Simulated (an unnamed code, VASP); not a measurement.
## SiSe2 in two plane-wave programs

Aim: how closely do two programs agree when they are given the same cell, functional and k mesh? The cell is taken from a series of runs on this material, whose earlier steps may have relaxed, scaled, displaced or heated it; both programs get it as it stands.

Program: the unnamed code. Level of theory: plane waves, with VASP 6.6.1 beside it; PBE. Results are calculated unless marked as measured.

### Step 1. Starting point

The cell holds 3 atoms: 1 Si and 2 Se. Cell: a = 3.539 Å, b = 3.539 Å, c = 30.460 Å, α = 90.0°, β = 90.0°, γ = 120.0°. Vacuum lies along c.

### Step 2. VASP: zone-centre phonons, PBE

Second derivatives magnify differences that forces hide, and they need a tight electronic threshold.

Lines of VASP's logs that name or quote its potential files are left out.

INCAR reads:

```
SYSTEM = SiSe2
PREC = Accurate
ENCUT = 500
EDIFF = 1E-08
NELM = 120
ISMEAR = 1
SIGMA = 0.2
LREAL = .FALSE.
ALGO = Normal
GGA = PE
NBANDS = 14
LORBIT = 11
LWAVE = .FALSE.
LCHARG = .FALSE.
ISIF = 2
IBRION = 8
LASPH = .TRUE.
GGA_COMPAT = .FALSE.
NELMDL = -8
KPAR = 2
```

POSCAR reads:

```
SiSe2
1.0
    3.5389911137      0.0000000000      0.0000000000
   -1.7694955568      3.0648562083      0.0000000000
    0.0000000000      0.0000000000     30.4600000000
Si Se
1 2
Direct
    0.3333333333      0.6666666667      0.3282994091
    0.6666666666      0.3333333334      0.3803994622
    0.6666666666      0.3333333334      0.2761993560
```

KPOINTS reads:

```
Automatic mesh
0
Gamma
15 15 1
0 0 0
```

PAW data sets: Si and Se (PBE family, release 64).

On the command line:

```sh
$ mpirun -np 2 vasp_std
```

Numbers of over 12 decimals in the logs are rounded to 6 here.

The program printed:

```text
[banner, memory and clock lines left out]
running    2 mpi-ranks, on    1 nodes
 distrk:  each k-point on    1 cores,    2 groups
 distr:  one band on    1 cores,    1 groups

 POSCAR found type information on POSCAR SiSe
 POSCAR found :  2 types and       3 ions
 LDA part: xc-table for (Slater+PW92), standard interpolation
 POSCAR, INCAR and KPOINTS ok, starting setup
 FFT: planning ... GRIDC
 FFT: planning ... GRID_SOFT
 FFT: planning ... GRID
 WAVECAR not read
 entering main loop
       N       E                     dE             d eps       ncg     rms          rms(c)
DAV:   1     0.115723623533E+03    0.11572E+03   -0.43780E+03   756   0.738E+02
DAV:   2     0.154373447917E+01   -0.11418E+03   -0.10659E+03  1292   0.130E+02
DAV:   3    -0.119370492250E+02   -0.13481E+02   -0.13117E+02  1008   0.582E+01
DAV:   4    -0.123074113293E+02   -0.37036E+00   -0.36809E+00  1000   0.115E+01
DAV:   5    -0.123151214284E+02   -0.77101E-02   -0.77086E-02   956   0.170E+00
DAV:   6    -0.123153824213E+02   -0.26099E-03   -0.26099E-03  1060   0.327E-01
DAV:   7    -0.123153914106E+02   -0.89893E-05   -0.89896E-05  1034   0.554E-02
DAV:   8    -0.123153918070E+02   -0.39636E-06   -0.39594E-06  1124   0.102E-02    0.511E+00
DAV:   9    -0.121665713376E+02    0.14882E+00   -0.16404E-01   894   0.232E+00    0.306E+00
DAV:  10    -0.121423536085E+02    0.24218E-01   -0.11574E-01   978   0.191E+00    0.429E-01
DAV:  11    -0.121423260660E+02    0.27543E-04   -0.81223E-03   942   0.554E-01    0.297E-01
DAV:  12    -0.121424029658E+02   -0.76900E-04   -0.83297E-04  1030   0.187E-01    0.103E-01
DAV:  13    -0.121424623593E+02   -0.59394E-04   -0.15567E-04   964   0.772E-02    0.335E-02
DAV:  14    -0.121425039543E+02   -0.41595E-04   -0.46775E-05   900   0.423E-02    0.144E-02
[...]
DAV:  20    -0.121426012765E+02   -0.42508E-05   -0.69578E-08   858   0.925E-04    0.387E-04
DAV:  21    -0.121426023138E+02   -0.10373E-05   -0.63774E-09   900   0.290E-04    0.293E-04
DAV:  22    -0.121426039531E+02   -0.16392E-05   -0.26689E-08   912   0.498E-04    0.185E-04
DAV:  23    -0.121426041293E+02   -0.17624E-06   -0.35020E-09   838   0.185E-04    0.143E-04
DAV:  24    -0.121426043954E+02   -0.26613E-06   -0.12134E-10   732   0.145E-04    0.391E-05
DAV:  25    -0.121426044877E+02   -0.92275E-07    0.75404E-10   744   0.709E-05    0.698E-05
DAV:  26    -0.121426045732E+02   -0.85533E-07    0.58383E-10   678   0.632E-05    0.276E-05
DAV:  27    -0.121426045797E+02   -0.64775E-08    0.11566E-09   756   0.279E-05
   1 F= -.12142605E+02 E0= -.12142424E+02  d E =-.543165E-03
 Linear response reoptimize wavefunctions to high precision
DAV:   1    -0.121426045841E+02   -0.44261E-08    0.12129E-09   612   0.146E-05
DAV:   2    -0.121426045842E+02   -0.19554E-10    0.12388E-09   738   0.643E-06
DAV:   3    -0.121426045841E+02    0.11369E-10    0.12405E-09   618   0.289E-06
 Linear response DOF=           4
 Linear response progress:
  Degree of freedom:   1/  4
       N       E                     dE             d eps       ncg     rms          rms(c)
RMM:   1    -0.162582165723E-01   -0.16258E-01    0.51891E-03  7504   0.795E-01
RMM:   2    -0.145284136845E-01    0.17298E-02   -0.10809E-03  5137   0.197E-01    0.668E-02
RMM:   3    -0.144825713024E-01    0.45842E-04   -0.37329E-05  5159   0.380E-02    0.396E-02
RMM:   4    -0.144399423181E-01    0.42629E-04   -0.17488E-05  5078   0.296E-02    0.415E-03
RMM:   5    -0.144226412745E-01    0.17301E-04   -0.63630E-07  5437   0.540E-03    0.171E-03
RMM:   6    -0.144137735531E-01    0.88677E-05   -0.13050E-07  5524   0.206E-03    0.519E-04
RMM:   7    -0.144145160898E-01   -0.74254E-06   -0.15354E-08  5529   0.720E-04    0.115E-04
RMM:   8    -0.144144533939E-01    0.62696E-07   -0.58056E-09  5724   0.153E-04    0.321E-05
RMM:   9    -0.144145690587E-01   -0.11566E-06   -0.24075E-09  5594   0.647E-05    0.632E-06
RMM:  10    -0.144145510229E-01    0.18036E-07    0.43231E-09  5779   0.141E-05    0.369E-06
RMM:  11    -0.144145515694E-01   -0.54651E-09    0.19935E-09  5578   0.796E-06    0.770E-07
 first order change of Fermi-energy  -0.49284E-04
 force on displaced ion       1 direction 1 :  -2.737  -0.001   0.000
 Linear response progress:
  Degree of freedom:   2/  4
       N       E                     dE             d eps       ncg     rms          rms(c)
RMM:   1    -0.329373638338E-01   -0.32937E-01    0.64663E-02  1914   0.999E-01
RMM:   2    -0.312814472289E-01    0.16559E-02   -0.21057E-03  1238   0.299E-01    0.113E-01
RMM:   3    -0.307544228544E-01    0.52702E-03   -0.56398E-04  1355   0.870E-02    0.783E-02
RMM:   4    -0.305355905927E-01    0.21883E-03   -0.98108E-05  1269   0.484E-02    0.432E-02
RMM:   5    -0.304040231216E-01    0.13157E-03   -0.64850E-05  1321   0.447E-02    0.942E-03
RMM:   6    -0.304248635142E-01   -0.20840E-04   -0.19485E-06  1321   0.944E-03    0.418E-03
RMM:   7    -0.304438196795E-01   -0.18956E-04   -0.16897E-06  1315   0.420E-03    0.664E-04
RMM:   8    -0.304442216050E-01   -0.40193E-06   -0.25691E-07  1363   0.122E-03    0.313E-04
RMM:   9    -0.304439154045E-01    0.30620E-06   -0.60534E-08  1365   0.719E-04    0.118E-04
RMM:  10    -0.304442589619E-01   -0.34356E-06   -0.46477E-08  1366   0.364E-04    0.745E-05
RMM:  11    -0.304441795500E-01    0.79412E-07   -0.93234E-08  1424   0.392E-04    0.567E-05
RMM:  12    -0.304440704306E-01    0.10912E-06   -0.18609E-07  1430   0.138E-04    0.166E-05
RMM:  13    -0.304441437660E-01   -0.73335E-07   -0.48393E-08  1432   0.738E-05    0.232E-05
RMM:  14    -0.304441073230E-01    0.36443E-07    0.17458E-08  1420   0.300E-05    0.727E-06
RMM:  15    -0.304441150688E-01   -0.77457E-08   -0.16322E-08  1391   0.239E-05    0.246E-06
 first order change of Fermi-energy  -0.19001E-04
 force on displaced ion       1 direction 3 :  -0.000  -0.000 -10.773
 Linear response progress:
  Degree of freedom:   3/  4
       N       E                     dE             d eps       ncg     rms          rms(c)
RMM:   1    -0.745858145683E-01   -0.74586E-01    0.54719E-02  7424   0.158E+00
RMM:   2    -0.749242089006E-01   -0.33839E-03   -0.24786E-03  5061   0.295E-01    0.103E-01
RMM:   3    -0.751767850241E-01   -0.25258E-03   -0.13184E-04  5174   0.653E-02    0.562E-02
RMM:   4    -0.756122910896E-01   -0.43551E-03   -0.70482E-05  5222   0.473E-02    0.753E-03
RMM:   5    -0.755987570281E-01    0.13534E-04   -0.30498E-06  5511   0.100E-02    0.242E-03
RMM:   6    -0.756003490332E-01   -0.15920E-05   -0.10211E-07  5714   0.197E-03    0.113E-03
RMM:   7    -0.756087336144E-01   -0.83846E-05   -0.36928E-08  5325   0.101E-03    0.233E-04
RMM:   8    -0.756106909055E-01   -0.19573E-05   -0.40569E-08  5796   0.329E-04    0.625E-05
RMM:   9    -0.756105443211E-01    0.14658E-06   -0.36742E-08  5665   0.114E-04    0.193E-05
RMM:  10    -0.756106153586E-01   -0.71037E-07   -0.22993E-08  5883   0.341E-05    0.889E-06
RMM:  11    -0.756107363603E-01   -0.12100E-06   -0.15202E-08  5730   0.133E-05    0.429E-06
RMM:  12    -0.756107422815E-01   -0.59212E-08    0.13402E-08  5467   0.867E-06    0.540E-07
 first order change of Fermi-energy  -0.56633E-05
 force on displaced ion       2 direction 1 :   1.528   0.000  -0.000
 Linear response progress:
  Degree of freedom:   4/  4
       N       E                     dE             d eps       ncg     rms          rms(c)
RMM:   1    -0.122585148713E+00   -0.12259E+00    0.60302E-02  1666   0.157E+00
RMM:   2    -0.120537704178E+00    0.20474E-02   -0.31455E-03  1245   0.326E-01    0.107E-01
RMM:   3    -0.120289600211E+00    0.24810E-03   -0.25859E-04  1351   0.798E-02    0.581E-02
RMM:   4    -0.120207351831E+00    0.82248E-04   -0.74965E-05  1292   0.394E-02    0.341E-02
RMM:   5    -0.120197305004E+00    0.10047E-04   -0.25861E-05  1360   0.266E-02    0.755E-03
RMM:   6    -0.120219687604E+00   -0.22383E-04   -0.86352E-07  1347   0.503E-03    0.258E-03
RMM:   7    -0.120229677092E+00   -0.99895E-05   -0.32581E-07  1355   0.253E-03    0.781E-04
RMM:   8    -0.120230010207E+00   -0.33312E-06   -0.90792E-08  1344   0.988E-04    0.436E-04
RMM:   9    -0.120234138446E+00   -0.41282E-05   -0.19842E-07  1370   0.132E-03    0.239E-04
RMM:  10    -0.120237976848E+00   -0.38384E-05   -0.12289E-07  1399   0.840E-04    0.104E-04
RMM:  11    -0.120238881514E+00   -0.90467E-06   -0.62916E-08  1423   0.451E-04    0.664E-05
RMM:  12    -0.120238931019E+00   -0.49505E-07   -0.10033E-07  1460   0.372E-04    0.316E-05
RMM:  13    -0.120239087350E+00   -0.15633E-06   -0.23355E-07  1465   0.146E-04    0.155E-05
RMM:  14    -0.120239156186E+00   -0.68836E-07   -0.19643E-07  1469   0.992E-05    0.892E-06
RMM:  15    -0.120239170585E+00   -0.14399E-07   -0.26286E-07  1463   0.623E-05    0.505E-06
RMM:  16    -0.120239201202E+00   -0.30618E-07   -0.20933E-07  1454   0.315E-05    0.388E-06
RMM:  17    -0.120239212332E+00   -0.11129E-07   -0.10330E-07  1378   0.183E-05    0.155E-06
RMM:  18    -0.120239221506E+00   -0.91747E-08   -0.50204E-08  1277   0.955E-06    0.873E-07
 first order change of Fermi-energy   0.44697E+00
 force on displaced ion       2 direction 3 :  -0.000  -0.000 -10.162
 Linear response finished
```

OUTCAR, selected parts (step 2):

```text
ion  position               nearest neighbor table
   1  0.333  0.667  0.328-   3 2.59   2 2.59   3 2.59   2 2.59   3 2.59   2 2.59
   2  0.667  0.333  0.380-   1 2.59   1 2.59   1 2.59
   3  0.667  0.333  0.276-   1 2.59   1 2.59   1 2.59

  LATTYP: Found a hexagonal cell.
 ALAT       =     3.5389911137
 C/A-ratio  =     8.6069727279

 Subroutine GETGRP returns: Found 12 space group operations
 (whereof  6 operations were pure point group operations)

The static configuration has the point symmetry C_3v.
 The point group associated with its full space group is D_3h.

 Found     27 irreducible k-points:

   k-points           NKPTS =     27   k-points in BZ     NKDIM =     27   number of bands    NBANDS=     14

   dimension x,y,z NGX =    28 NGY =   28 NGZ =  224
   dimension x,y,z NGXF=    56 NGYF=   56 NGZF=  448

   ENCUT  =  500.0 eV  36.75 Ry    6.06 a.u.   6.45  6.45 55.54*2*pi/ulx,y,z

   NELECT =      16.0000    total number of electrons

 k-points in reciprocal lattice and weights: Automatic mesh
   0.00000000  0.00000000  0.00000000       0.004
   0.06666667  0.00000000  0.00000000       0.027
   0.13333333 -0.00000000  0.00000000       0.027
   0.20000000  0.00000000  0.00000000       0.027
   0.26666667 -0.00000000  0.00000000       0.027
   0.33333333  0.00000000  0.00000000       0.027
   0.40000000  0.00000000  0.00000000       0.027
   0.46666667  0.00000000  0.00000000       0.027
   0.06666667  0.06666667  0.00000000       0.027
[...]
0.33333333  0.26666667  0.00000000       0.053
   0.33333333  0.33333333  0.00000000       0.009

 average (electrostatic) potential at core
       1 -94.1877       2 -61.6713       3 -61.6713

  Total       -2.0652007     -2.0652007      0.0536831     -0.0000000      0.0000000     -0.0000000
  in kB      -10.0150558    -10.0150558      0.2603325     -0.0000000      0.0000000     -0.0000000
  external PRESSURE =      -6.5899264 kB  Pullay stress =       0.0000000 kB

  energy-cutoff  :      500.00
  volume of cell :      330.38
      direct lattice vectors                 reciprocal lattice vectors
     3.538991114  0.000000000  0.000000000     0.282566406  0.163139791  0.000000000
    -1.769495557  3.064856208  0.000000000     0.000000000  0.326279581  0.000000000
     0.000000000  0.000000000 30.460000000     0.000000000  0.000000000  0.032829941

 POSITION                                       TOTAL-FORCE (eV/Angst)
 -----------------------------------------------------------------------------------
     -0.00000      2.04324     10.00000        -0.000000     -0.000000      0.000000
      1.76950      1.02162     11.58697         0.000000      0.000000      0.018442
      1.76950      1.02162      8.41303         0.000000      0.000000     -0.018442
 -----------------------------------------------------------------------------------
    total drift:                                0.000000     -0.000000     -0.000004

 Eigenvectors and eigenvalues of the dynamical matrix
 ----------------------------------------------------

   1 f  =   10.507282 THz    66.019201 2PiTHz  350.485207 cm-1    43.454608 meV
             X         Y         Z           dx          dy          dz
     -0.000000  2.043237 10.000000    -0.000000   -0.000000    0.921473
      1.769496  1.021619 11.586968     0.000000    0.000000   -0.274670
      1.769496  1.021619  8.413032     0.000000    0.000000   -0.274670

   2 f  =    6.800830 THz    42.730874 2PiTHz  226.851263 cm-1    28.125959 meV
             X         Y         Z           dx          dy          dz
     -0.000000  2.043237 10.000000    -0.000000   -0.000000    0.000000
      1.769496  1.021619 11.586968     0.000000   -0.000000   -0.707107
      1.769496  1.021619  8.413032     0.000000   -0.000000    0.707107

   3 f  =    5.295394 THz    33.271941 2PiTHz  176.635326 cm-1    21.899979 meV
             X         Y         Z           dx          dy          dz
     -0.000000  2.043237 10.000000    -0.286006   -0.876064    0.000000
      1.769496  1.021619 11.586968     0.085194    0.260957    0.000000
      1.769496  1.021619  8.413032     0.085194    0.260957    0.000000

   4 f  =    5.295394 THz    33.271941 2PiTHz  176.635326 cm-1    21.899979 meV
             X         Y         Z           dx          dy          dz
     -0.000000  2.043237 10.000000     0.876064   -0.286006    0.000000
      1.769496  1.021619 11.586968    -0.260957    0.085194    0.000000
      1.769496  1.021619  8.413032    -0.260957    0.085194    0.000000

   5 f/i=    0.001518 THz     0.009538 2PiTHz    0.050637 cm-1     0.006278 meV
             X         Y         Z           dx          dy          dz
     -0.000000  2.043237 10.000000     0.000000   -0.000000   -0.388442
      1.769496  1.021619 11.586968     0.000000   -0.000000   -0.651580
      1.769496  1.021619  8.413032     0.000000   -0.000000   -0.651580

   6 f/i=    0.002053 THz     0.012902 2PiTHz    0.068494 cm-1     0.008492 meV
             X         Y         Z           dx          dy          dz
     -0.000000  2.043237 10.000000    -0.345498    0.177043   -0.000000
      1.769496  1.021619 11.586968    -0.579939    0.297178   -0.000000
      1.769496  1.021619  8.413032    -0.579939    0.297178   -0.000000

   7 f/i=    0.002053 THz     0.012902 2PiTHz    0.068494 cm-1     0.008492 meV
             X         Y         Z           dx          dy          dz
     -0.000000  2.043237 10.000000     0.177043    0.345498   -0.000000
      1.769496  1.021619 11.586968     0.297178    0.579939   -0.000000
      1.769496  1.021619  8.413032     0.297178    0.579939   -0.000000

   8 f/i=    3.699386 THz    23.243926 2PiTHz  123.398226 cm-1    15.299423 meV
             X         Y         Z           dx          dy          dz
     -0.000000  2.043237 10.000000     0.000000    0.000000    0.000000
      1.769496  1.021619 11.586968    -0.672197    0.219434    0.000000
      1.769496  1.021619  8.413032     0.672197   -0.219434    0.000000

   9 f/i=    3.699386 THz    23.243926 2PiTHz  123.398226 cm-1    15.299423 meV
             X         Y         Z           dx          dy          dz
     -0.000000  2.043237 10.000000    -0.000000   -0.000000   -0.000000
      1.769496  1.021619 11.586968    -0.219434   -0.672197   -0.000000
      1.769496  1.021619  8.413032     0.219434    0.672197   -0.000000

 ELASTIC MODULI CONTR FROM IONIC RELAXATION (kBar)
 Direction    XX          YY          ZZ          XY          YZ          ZX
 --------------------------------------------------------------------------------
 XX          -1.2772      1.1528     -4.7643     -0.0000      0.0000      0.0000
 YY           1.1528     -1.2772     -4.7643     -0.0000     -0.0000     -0.0000
 ZZ          -4.7643     -4.7643   -364.9530     -0.0000     -0.0000      0.0000
 XY          -0.0000     -0.0000     -0.0000     -1.2150      0.0000      0.0000
 YZ           0.0000     -0.0000     -0.0000      0.0000     -0.0000      0.0000
 ZX           0.0000     -0.0000      0.0000      0.0000      0.0000      0.0000
 --------------------------------------------------------------------------------
```

(Part 1 of 2 ends here.)

[Lines on the potential files, build, host, timing and source positions are cut from VASP's logs without a mark.]

[Logs are printed without paths, hosts, clocks, repeated set-up lines and the standing remarks that a program may print on its own settings, such as how far it seeks lower states.]

[Hosts, paths, dates, database ids (printed as entryN), source tags and the programs' standing remarks are cut or masked in the printed files.]

[VASP runs that did not converge can be left out without a line of their own.]
